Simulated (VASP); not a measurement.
# KRbBr2 (R-3m) in VASP: further runs

The runs below take KRbBr2 through single point, relaxation of cell and atoms, with LDA.

Program: VASP 6.6.1. These are calculated values, not measurements. Logs are shortened: lines on timing, memory, paths and dates and some standing lists are left out, and cuts for length are marked.

## Step 1: The cell of the first run

It takes space group R-3m (No. 166, trigonal). The conventional cell has a = 4.602 Å, b = 4.602 Å, c = 22.605 Å, α = 90.00°, β = 90.00°, γ = 120.00°. K (site symmetry -3m) has 6 Br at 3.20 Å within 4.2 Å. Rb (site symmetry -3m) has 6 Br at 3.32 Å within 4.4 Å. Br (site symmetry 3m) has 3 K at 3.20 Å and 3 Rb at 3.32 Å within 4.2 Å.

## Step 2: Single point, LDA

Input file INCAR:

```
SYSTEM = KRbBr2
ALGO = Normal ; EDIFF = 1E-6
ENCUT = 520 ; ISIF = 2
ISMEAR = 0 ; LASPH = .True.
LCHARG = .False. ; LREAL = .False.
LWAVE = .False. ; NBANDS = 24
NELM = 60 ; PREC = Accurate
SIGMA = 0.03
```

Input file KPOINTS:

```
k-points
0
Gamma
  6 6 6
  0 0 0
```

Input file POSCAR:

```
KRbBr2
1.0
    2.3009021001      1.3284264469      7.5349784500
   -2.3009021001      1.3284264469      7.5349784500
    0.0000000000     -2.6568528938      7.5349784500
K Rb Br
1 1 2
Direct
    0.0000000000      0.0000000000      0.0000000000
    0.5000000000      0.5000000000      0.5000000000
    0.7455167594      0.7455167594      0.7455167594
    0.2544832406      0.2544832406      0.2544832406
```

Potentials or basis: VASP PAW LDA potentials, release 64 (K_sv, Rb_sv, Br).

The run is started by

```bash
$ cat potpaw_LDA.64/K_sv/POTCAR potpaw_LDA.64/Rb_sv/POTCAR potpaw_LDA.64/Br/POTCAR > POTCAR
$ mpirun -np 1 vasp_std > vasp.out
```

OUTCAR:

```text
SYSTEM = KRbBr2
   EDIFF = 1E-6
   ENCUT = 520
   ISIF = 2
   ISMEAR = 0
   LASPH = .True.
   LREAL = .False.
   NELM = 60
   PREC = Accurate

 ion  position               nearest neighbor table
   1  0.000  0.000  0.000-   3 3.20   3 3.20   4 3.20   4 3.20   3 3.20   4 3.20   2 4.61   2 4.61
                             2 4.61   2 4.61   2 4.61   2 4.61
   2  0.500  0.500  0.500-   4 3.32   4 3.32   3 3.32   3 3.32   4 3.32   3 3.32   1 4.61   1 4.61
                             1 4.61   1 4.61   1 4.61   1 4.61
   3  0.746  0.746  0.746-   1 3.20   1 3.20   1 3.20   2 3.32   2 3.32   2 3.32
   4  0.254  0.254  0.254-   1 3.20   1 3.20   1 3.20   2 3.32   2 3.32   2 3.32

  LATTYP: Found a trigonal (rhomboedric) cell.
 ALAT       =     7.9896662972
 COS(alpha) =     0.8341295605

  Lattice vectors:

 A1 = (   2.3009021001,   1.3284264469,   7.5349784500)
 A2 = (  -2.3009021001,   1.3284264469,   7.5349784500)
 A3 = (   0.0000000000,  -2.6568528938,   7.5349784500)

Analysis of symmetry for initial positions (statically):
=====================================================================
 Subroutine PRICEL returns:
 Original cell was already a primitive cell.

 Routine SETGRP: Setting up the symmetry group for a
 trigonal (rhombohedral) supercell.

 Subroutine GETGRP returns: Found 12 space group operations
 (whereof 12 operations were pure point group operations)
 out of a pool of 12 trial point group operations.

The static configuration has the point symmetry D_3d.

Analysis of symmetry for dynamics (positions and initial velocities):
=====================================================================
 Subroutine PRICEL returns:
 Original cell was already a primitive cell.

 Routine SETGRP: Setting up the symmetry group for a
 trigonal (rhombohedral) supercell.

 Subroutine GETGRP returns: Found 12 space group operations
 (whereof 12 operations were pure point group operations)
 out of a pool of 12 trial point group operations.

The dynamic configuration has the point symmetry D_3d.

 Subroutine INISYM returns: Found 12 space group operations
 (whereof 12 operations are pure point group operations),
 and found     1 'primitive' translations

----------------------------------------------------------------------------------------

                                     Primitive cell

  volume of cell :     138.1876

  direct lattice vectors                    reciprocal lattice vectors
     2.300902100  1.328426447  7.534978450     0.217306073  0.125461720  0.044238127
    -2.300902100  1.328426447  7.534978450    -0.217306073  0.125461720  0.044238127
     0.000000000 -2.656852894  7.534978450     0.000000000 -0.250923440  0.044238127

  length of vectors
     7.989666297  7.989666297  7.989666297     0.254793219  0.254793219  0.254793219

  position of ions in fractional coordinates (direct lattice)
     0.000000000  0.000000000  0.000000000
     0.500000000  0.500000000  0.500000000
     0.745516759  0.745516759  0.745516759
     0.254483241  0.254483241  0.254483241

  ion indices of the primitive-cell ions
   primitive index   ion index
                 1           1
                 2           2
                 3           3
                 4           4

----------------------------------------------------------------------------------------

 KPOINTS: k-points

Automatic generation of k-mesh.
 Grid dimensions read from file:
 generate k-points for:    6    6    6

 Generating k-lattice:

  Cartesian coordinates                     Fractional coordinates (reciprocal lattice)
     0.036217679  0.020910287  0.007373021     0.166666667  0.000000000  0.000000000
    -0.036217679  0.020910287  0.007373021     0.000000000  0.166666667  0.000000000
     0.000000000 -0.041820573  0.007373021     0.000000000  0.000000000  0.166666667

  Length of vectors
     0.042465536  0.042465536  0.042465536

  Shift w.r.t. Gamma in fractional coordinates (k-lattice)
     0.000000000  0.000000000  0.000000000

 Subroutine IBZKPT returns following result:
 ===========================================

 Found     32 irreducible k-points:

 Following reciprocal coordinates:
            Coordinates               Weight
  0.000000  0.000000  0.000000      1.000000
  0.166667 -0.000000  0.000000      6.000000
  0.333333 -0.000000  0.000000      6.000000
  0.500000 -0.000000  0.000000      3.000000
  0.166667  0.166667  0.000000      6.000000
  0.333333  0.166667  0.000000     12.000000
[... 16 lines left out ...]
  0.500000  0.500000  0.166667      6.000000
 -0.333333  0.500000  0.166667     12.000000
 [... further k-points ...]
   k-points           NKPTS =     32   k-points in BZ     NKDIM =     32   number of bands    NBANDS=     24
   number of dos      NEDOS =    301   number of ions     NIONS =      4
   total plane-waves  NPLWV = 216000
   dimension x,y,z NGX =    60 NGY =   60 NGZ =   60
   dimension x,y,z NGXF=   120 NGYF=  120 NGZF=  120
   ions per type =               1   1   2
   NGX,Y,Z   is equivalent  to a cutoff of  12.48, 12.48, 12.48 a.u.
   NGXF,Y,Z  is equivalent  to a cutoff of  24.97, 24.97, 24.97 a.u.
 SYSTEM =  KRbBr2
   PREC   = accura    normal or accurate (medium, high low for compatibility)
   ISTART =      0    job   : 0-new  1-cont  2-samecut
   ICHARG =      2    charge: 1-file 2-atom 10-const
   ISPIN  =      1    spin polarized calculation?
   LNONCOLLINEAR =      F non collinear calculations
   LSORBIT =      F    spin-orbit coupling
   LASPH  =      T    aspherical Exc in radial PAW
   ENCUT  =  520.0 eV  38.22 Ry    6.18 a.u.  14.86 14.86 14.86*2*pi/ulx,y,z
   NELM   =     60;   NELMIN=  2; NELMDL= -5     # of ELM steps
   EDIFF  = 0.1E-05   stopping-criterion for ELM
   LREAL  =      F    real-space projection
[... 7 lines left out ...]
   TEBEG  =    0.0;   TEEND  =   0.0 temperature during run
   PSTRESS=    0.0 pullay stress
   NELECT =      32.0000    total number of electrons
   NUPDOWN=      -1.0000    fix difference up-down
   EMIN   =  10.00;   EMAX   =-10.00  energy-range for DOS
   EFERMI =   0.00;   METHOD = LEGACY
   ISMEAR =     0;   SIGMA  =   0.03  broadening in eV -4-tet -1-fermi 0-gaus
   EFERMI_NEDOS =   21; number of points for ismear=-14 and -15
   IALGO  =     38    algorithm
   IMIX   =      4    mixing-type and parameters
     AMIX     =   0.40;   BMIX     =  1.00
     AMIX_MAG =   1.60;   BMIX_MAG =  1.00
  volume/ion in A,a.u.               =      34.55       233.13
  Fermi-wavevector in a.u.,A,eV,Ry     =   1.005314  1.899769 13.750821  1.010657
  Thomas-Fermi vector in A             =   2.137986
   LORBIT       =      0    0 simple, 1 ext, 2 COOP (PROOUT), +10 PAW based schemes
   GGA     = CA    functional components
   LHFCALC =     F    Hartree Fock is set to
   AEXX    =    0.0000 exact exchange contribution
   IVDW    =     0    specifies the selected vdW correction
   LEPSILON=     F    determine dielectric tensor
   LRPA    =     F    only Hartree local field effects (RPA)
 non-spin polarized calculation
 Gauss-broadening in eV      SIGMA  =   0.03
  energy-cutoff  :      520.00
  volume of cell :      138.19
 maximum number of plane-waves:      3760
   NGX = 29   NGY = 29   NGZ = 29

 number of electron      32.0000001 magnetization

 Free energy of the ion-electron system (eV)
  ---------------------------------------------------
  ext. energy  EPLUGINS =         0.00000000
  ---------------------------------------------------
  free energy    TOTEN  =       -13.54455279 eV

  energy without entropy =      -13.54455279  energy(sigma->0) =      -13.54455279

 E-fermi :  -1.3555     XC(G=0):  -8.2038

 val. band max:       -1.4989412496   @ k =   0.0000   0.0000   0.0000
 cond. band min:       2.7290583175   @ k =   0.0000   0.0000   0.0000
 fundamental gap:      4.2279995671
 Fermi energy:        -1.3554986312

 k-point     1 :       0.0000    0.0000    0.0000
  band No.  band energies     occupation
      1     -28.6857      2.00000
      2     -25.6553      2.00000
      3     -14.0256      2.00000
      4     -13.8949      2.00000
      5     -12.4219      2.00000
      6     -12.4219      2.00000
[... 16 lines left out ...]
     23       6.6575      0.00000
     24       6.6575      0.00000

 k-point     2 :       0.1667   -0.0000    0.0000
  band No.  band energies     occupation
      1     -28.6843      2.00000
      2     -25.6520      2.00000
      3     -13.9799      2.00000
      4     -13.9252      2.00000
      5     -12.4284      2.00000
      6     -12.3998      2.00000
[... 16 lines left out ...]
     23       6.8946      0.00000
     24       7.2028      0.00000

 k-point     3 :       0.3333   -0.0000    0.0000
  band No.  band energies     occupation
      1     -28.6815      2.00000
      2     -25.6453      2.00000
      3     -13.9712      2.00000
      4     -13.8919      2.00000
      5     -12.4413      2.00000
      6     -12.4397      2.00000
[... 16 lines left out ...]
     23       7.3719      0.00000
     24       7.6044      0.00000

 k-point     4 :       0.5000   -0.0000    0.0000
  band No.  band energies     occupation
      1     -28.6801      2.00000
      2     -25.6419      2.00000
      3     -13.9765      2.00000
      4     -13.8638      2.00000
      5     -12.4851      2.00000
      6     -12.4477      2.00000
[... 16 lines left out ...]
     23       7.9545      0.00000
     24       8.0863      0.00000

 k-point     5 :       0.1667    0.1667    0.0000
  band No.  band energies     occupation
      1     -28.6843      2.00000
      2     -25.6520      2.00000
      3     -13.9741      2.00000
      4     -13.9317      2.00000
      5     -12.4284      2.00000
      6     -12.3996      2.00000
[... 16 lines left out ...]
     23       7.1017      0.00000
     24       7.1047      0.00000

 k-point     6 :       0.3333    0.1667    0.0000
  band No.  band energies     occupation
      1     -28.6822      2.00000
      2     -25.6469      2.00000
      3     -13.9617      2.00000
      4     -13.9135      2.00000
      5     -12.4503      2.00000
      6     -12.3675      2.00000
[... 16 lines left out ...]
     23       7.1267      0.00000
     24       7.4516      0.00000
[... 379 lines left out ...]
 k-point    21 :      -0.3333    0.3333    0.1667
  band No.  band energies     occupation
      1     -28.6801      2.00000
      2     -25.6419      2.00000
      3     -13.9661      2.00000
      4     -13.8767      2.00000
      5     -12.4773      2.00000
      6     -12.4160      2.00000
[... 16 lines left out ...]
     23       7.8074      0.00000
     24       8.1654      0.00000

 k-point    22 :      -0.1667    0.3333    0.1667
  band No.  band energies     occupation
      1     -28.6801      2.00000
      2     -25.6419      2.00000
      3     -13.9874      2.00000
      4     -13.8507      2.00000
      5     -12.4787      2.00000
      6     -12.4165      2.00000
[... 16 lines left out ...]
     23       7.4873      0.00000
     24       7.7491      0.00000

 k-point    23 :       0.5000    0.5000    0.1667
  band No.  band energies     occupation
      1     -28.6815      2.00000
      2     -25.6453      2.00000
      3     -14.0031      2.00000
      4     -13.8583      2.00000
      5     -12.4415      2.00000
      6     -12.4355      2.00000
[... 16 lines left out ...]
     23       7.6524      0.00000
     24       7.9561      0.00000

 k-point    24 :      -0.3333    0.5000    0.1667
  band No.  band energies     occupation
      1     -28.6801      2.00000
      2     -25.6419      2.00000
      3     -13.9840      2.00000
      4     -13.8570      2.00000
      5     -12.4778      2.00000
      6     -12.4144      2.00000
[... 16 lines left out ...]
     23       7.9805      0.00000
     24       8.1429      0.00000

 [... further k-points ...]
[... 5 lines left out ...]
  --------------------------------------------------------------------------------------
  -------------------------------------------------------------------------------------
  Total        0.1075819      0.1075819      0.1064933      0.0000000     -0.0000000      0.0000000
  in kB        1.2473291      1.2473291      1.2347076      0.0000000     -0.0000000      0.0000000
  external PRESSURE =       1.2431219 kB  Pullay stress =       0.0000000 kB

 VOLUME and BASIS-vectors are now :
 -----------------------------------------------------------------------------
  energy-cutoff  :      520.00
  volume of cell :      138.19
      direct lattice vectors                 reciprocal lattice vectors
     2.300902100  1.328426447  7.534978450     0.217306073  0.125461720  0.044238127
    -2.300902100  1.328426447  7.534978450    -0.217306073  0.125461720  0.044238127
     0.000000000 -2.656852894  7.534978450     0.000000000 -0.250923440  0.044238127

 POSITION                                       TOTAL-FORCE (eV/Angst)
 -----------------------------------------------------------------------------------
      0.00000      0.00000      0.00000         0.000000     -0.000000     -0.000000
      0.00000      0.00000     11.30247        -0.000000      0.000000     -0.000000
      0.00000      0.00000     16.85236        -0.000000     -0.000000      0.008055
      0.00000      0.00000      5.75258        -0.000000      0.000000     -0.008055
 -----------------------------------------------------------------------------------
    total drift:                               -0.000000     -0.000000     -0.000000

  FREE ENERGIE OF THE ION-ELECTRON SYSTEM (eV)
  ---------------------------------------------------
  free  energy   TOTEN  =       -13.5445527906 eV

  energy  without entropy=      -13.5445527906  energy(sigma->0) =      -13.54455279
```

It took 3.3 min on 1 thread of Intel Xeon Platinum 8488C (Sapphire Rapids), shared host; peak memory 0.43 GiB.

Results:

| Quantity | Value |
| --- | --- |
| Free energy | -13.5446 eV |
| Pressure | 0.1 GPa |
| Largest force | 0.008 eV/Å |
| Band gap on the k mesh | 4.23 eV |

Forces in eV/Å, atoms in the order of the input:
```
K    0.000  0.000  0.000
Rb   0.000  0.000  0.000
Br   0.000  0.000  0.008
Br   0.000  0.000 -0.008
```

## Step 3: Relaxation of cell and atoms, LDA

This run uses another cell than the first one, of 36.39 Å³/atom.

Input file INCAR:

```
PREC = Accurate
ENCUT = 600
EDIFF = 1E-6
ISMEAR = 0
SIGMA = 0.03
LREAL = False
LASPH = True
NELM = 60
ALGO = Normal
ISIF = 3
LWAVE = False
LCHARG = False
GGA = CA
IBRION = 2
NSW = 80
EDIFFG = -0.02
```

Input file KPOINTS:

```
Automatic mesh
0
Gamma
  6 6 6
```

Input file POSCAR:

```
KRbBr2
1.0
    2.3406261109      1.3513611152      7.6691056270
   -2.3406261109      1.3513611152      7.6691056270
    0.0000000000     -2.7027222304      7.6691056270
K Rb Br
1 1 2
Direct
    0.0000000000      0.0000000000      0.0000000000
    0.5000000000      0.5000000000      0.5000000000
    0.7459299300      0.7459299300      0.7459299300
    0.2540700700      0.2540700700      0.2540700700
```

Potentials or basis: VASP PAW LDA potentials, release 64 (K_sv, Rb_sv, Br).

The run is started by

```bash
$ cat potpaw_LDA.64/K_sv/POTCAR potpaw_LDA.64/Rb_sv/POTCAR potpaw_LDA.64/Br/POTCAR > POTCAR
$ mpirun -np 1 vasp_std > vasp.out
```

OUTCAR:

```text
PREC = Accurate
   ENCUT = 600
   EDIFF = 1E-6
   ISMEAR = 0
   LREAL = False
   LASPH = True
   NELM = 60
   ISIF = 3
   GGA = CA
   IBRION = 2
   NSW = 80
   EDIFFG = -0.02

 ion  position               nearest neighbor table
   1  0.000  0.000  0.000-   3 3.26   4 3.26   3 3.26   3 3.26   4 3.26   4 3.26   2 4.69   2 4.69
                             2 4.69   2 4.69   2 4.69   2 4.69
   2  0.500  0.500  0.500-   4 3.37   3 3.37   4 3.37   4 3.37   3 3.37   3 3.37   1 4.69   1 4.69
                             1 4.69   1 4.69   1 4.69   1 4.69
   3  0.746  0.746  0.746-   1 3.26   1 3.26   1 3.26   2 3.37   2 3.37   2 3.37
   4  0.254  0.254  0.254-   1 3.26   1 3.26   1 3.26   2 3.37   2 3.37   2 3.37

  LATTYP: Found a trigonal (rhomboedric) cell.
 ALAT       =     8.1314136885
 COS(alpha) =     0.8342849418

  Lattice vectors:
[... 267 lines left out ...]
  free energy    TOTEN  =       -13.54513923 eV

  energy without entropy =      -13.54513923  energy(sigma->0) =      -13.54513923

 E-fermi :  -1.3134     XC(G=0):  -8.1725

 val. band max:       -1.5375189472   @ k =   0.0000   0.0000   0.0000
 cond. band min:       2.6740757181   @ k =   0.0000   0.0000   0.0000
 fundamental gap:      4.2115946653
 Fermi energy:        -1.3134252647

 k-point     1 :       0.0000    0.0000    0.0000
  band No.  band energies     occupation
      1     -28.7499      2.00000
      2     -25.6885      2.00000
      3     -14.0494      2.00000
      4     -13.9208      2.00000
      5     -12.4841      2.00000
      6     -12.4841      2.00000
[... 541 lines left out ...]
     19       5.8529      0.00000
     20       6.0251      0.00000

 [... further k-points ...]

------------------------ aborting loop because EDIFF is reached ----------------------------------------

  FORCE on cell =-STRESS in cart. coord.  units (eV):
  Direction    XX          YY          ZZ          XY          YZ          ZX
  --------------------------------------------------------------------------------------
  -------------------------------------------------------------------------------------
  Total       -0.0120386     -0.0120386     -0.0111180      0.0000000     -0.0000000      0.0000000
  in kB       -0.1385185     -0.1385185     -0.1279264      0.0000000     -0.0000000      0.0000000
  external PRESSURE =      -0.1349878 kB  Pullay stress =       0.0000000 kB
[... 19 lines left out ...]
  FREE ENERGIE OF THE ION-ELECTRON SYSTEM (eV)
  ---------------------------------------------------
  free  energy   TOTEN  =       -13.5451392328 eV

  energy  without entropy=      -13.5451392328  energy(sigma->0) =      -13.54513923

 reached required accuracy - stopping structural energy minimisation
```

Run time: 13 min. Hardware: 1 thread of Intel Xeon Platinum 8488C (Sapphire Rapids), shared host; peak memory 0.61 GiB.

Results:

| Property | Result |
| --- | --- |
| Free energy | -13.5451 eV |
| Relaxed volume | 34.81 Å³/atom |
| Relaxed cell | a = 8.011 Å, b = 8.011 Å, c = 8.011 Å, α = 33.47°, β = 33.47°, γ = 33.47° |
| Space group after relaxing (to 0.1 Å) | R-3m (No. 166) |
| Energy gained by relaxing | 4.0 meV/atom |
| Ionic steps | 3 |
| Pressure after relaxing | 0.0 GPa |
| Largest force after relaxing | 0.015 eV/Å |
| Band gap on the k mesh | 4.21 eV |

Forces on the atoms (eV/Å):
```
K    0.000  0.000  0.000
Rb   0.000  0.000  0.000
Br   0.000  0.000 -0.015
Br   0.000  0.000  0.015
```

The path:
```tsv
step	energy change (eV)	largest force (eV/Å)	pressure (GPa)	volume (Å³)
1	0.0000	0.0016	-0.78	145.55
2	-0.0131	0.0091	-0.35	141.86
3	-0.0162	0.0148	-0.01	139.24
```

Final structure:
```xyz
4
Lattice="2.3065 1.3317 7.5555 -2.3065 1.3317 7.5555 0.0000 -2.6634 7.5555" Properties=species:S:1:pos:R:3 pbc="T T T"
K     0.0000    0.0000    0.0000
Rb    0.0000    0.0000   11.3333
Br    0.0000    0.0000   16.9076
Br    0.0000    0.0000    5.7590
```

A k mesh can miss the band edges.
